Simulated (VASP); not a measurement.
Output of a VASP run:

**OSZICAR**
```
       N       E                     dE             d eps       ncg     rms          rms(c)
DAV:   1     0.179021210827E+03    0.17902E+03   -0.11910E+04   544   0.136E+03
DAV:   2    -0.133128637286E+02   -0.19233E+03   -0.18937E+03   728   0.314E+02
DAV:   3    -0.234779393270E+02   -0.10165E+02   -0.10149E+02  1016   0.685E+01
DAV:   4    -0.236210463309E+02   -0.14311E+00   -0.14309E+00   728   0.831E+00
DAV:   5    -0.236278227743E+02   -0.67764E-02   -0.67763E-02   904   0.120E+00    0.162E+01
DAV:   6    -0.214820938234E+02    0.21457E+01   -0.89099E+00   632   0.166E+01    0.816E+00
DAV:   7    -0.214270258461E+02    0.55068E-01   -0.64195E-01   864   0.486E+00    0.371E+00
DAV:   8    -0.214306794601E+02   -0.36536E-02   -0.88518E-02   728   0.204E+00    0.656E-01
DAV:   9    -0.214316565514E+02   -0.97709E-03   -0.11087E-02   784   0.729E-01    0.451E-01
DAV:  10    -0.214319076654E+02   -0.25111E-03   -0.16475E-03   752   0.299E-01    0.149E-01
DAV:  11    -0.214319461683E+02   -0.38503E-04   -0.13788E-04   728   0.823E-02    0.517E-02
DAV:  12    -0.214319828537E+02   -0.36685E-04   -0.66216E-05   696   0.574E-02    0.299E-02
DAV:  13    -0.214319846660E+02   -0.18123E-05   -0.17054E-06   704   0.860E-03    0.127E-02
DAV:  14    -0.214319859794E+02   -0.13135E-05   -0.26430E-06   648   0.116E-02    0.146E-03
DAV:  15    -0.214319860883E+02   -0.10889E-06   -0.11834E-07   488   0.235E-03
   1 F= -.21431986E+02 E0= -.21431986E+02  d E =-.214320E+02
```

OUTCAR:
```
------------------------ aborting loop because EDIFF is reached ----------------------------------------
  FORCE on cell =-STRESS in cart. coord.  units (eV):
  Direction    XX          YY          ZZ          XY          YZ          ZX
  --------------------------------------------------------------------------------------
  Total       -0.0067892     -0.0067892      0.0180950      0.0000000      0.0000000      0.0000000
  in kB       -0.1432161     -0.1432161      0.3817093      0.0000000      0.0000000      0.0000000
  external PRESSURE =       0.0317590 kB  Pullay stress =       0.0000000 kB
  volume of cell :       75.95
      direct lattice vectors                 reciprocal lattice vectors
     1.843380977 -3.192829532  0.000000000     0.271240729 -0.156600907  0.000000000
     1.843380977  3.192829532  0.000000000     0.271240729  0.156600907  0.000000000
     0.000000000  0.000000000  6.452307134     0.000000000  0.000000000  0.154983323
 POSITION                                       TOTAL-FORCE (eV/Angst)
 -----------------------------------------------------------------------------------
      0.00000      0.00000      0.00000         0.000000     -0.000000     -0.000000
      1.84338      1.06428      1.44821         0.000000     -0.000000     -0.015888
      1.84338     -1.06428      5.00410        -0.000000      0.000000      0.015888
 -----------------------------------------------------------------------------------
    total drift:                                0.000000     -0.000000      0.000000
  FREE ENERGIE OF THE ION-ELECTRON SYSTEM (eV)
  ---------------------------------------------------
  free  energy   TOTEN  =       -21.4319860883 eV

  energy  without entropy=      -21.4319860883  energy(sigma->0) =      -21.43198609

 reached required accuracy - stopping structural energy minimisation
```
(Selected blocks of OUTCAR.)

**POSCAR**
```
ZrS2
1
    1.8433809766    -3.1928295317     0.0000000000
    1.8433809766     3.1928295317    -0.0000000000
   -0.0000000000     0.0000000000     6.4523071337
Zr S
1 2
Direct
  0.0000000000   0.0000000000   0.0000000000
  0.3333330000   0.6666670000   0.2244484353
  0.6666670000   0.3333330000   0.7755515647
```

Problem. Write an INCAR and KPOINTS that could have produced this output.

Solution. One answer among several that fit: the input of the run itself, PBE GGA, plane waves, VASP's PBE PAW potentials (set 64).

**KPOINTS**
```
Automatic mesh
0
Gamma
6 6 3
0 0 0
```

**INCAR**
```
SYSTEM = ZrS2
PREC = Accurate; ENCUT = 520; LREAL = .FALSE.
LASPH = .TRUE.
EDIFF = 1E-6; NELM = 100; ALGO = Normal
LMAXMIX = 4
ISMEAR = 0; SIGMA = 0.05
GGA = PE
IBRION = 2; NSW = 60; ISIF = 3
EDIFFG = -0.02
LWAVE = .FALSE.; LCHARG = .FALSE.
```

POTCAR, in this order: Zr_sv S (PBE.64 set). Program: vasp_std.

Without a dispersion term in the relaxation, distances and binding between the weakly bound layers, chains or molecules are unreliable, and so is what depends on them.

The compound is ZrS2 in the 1T layered structure. It was relaxed first, which changed the volume by +12 %. The start is the result of an earlier pass.
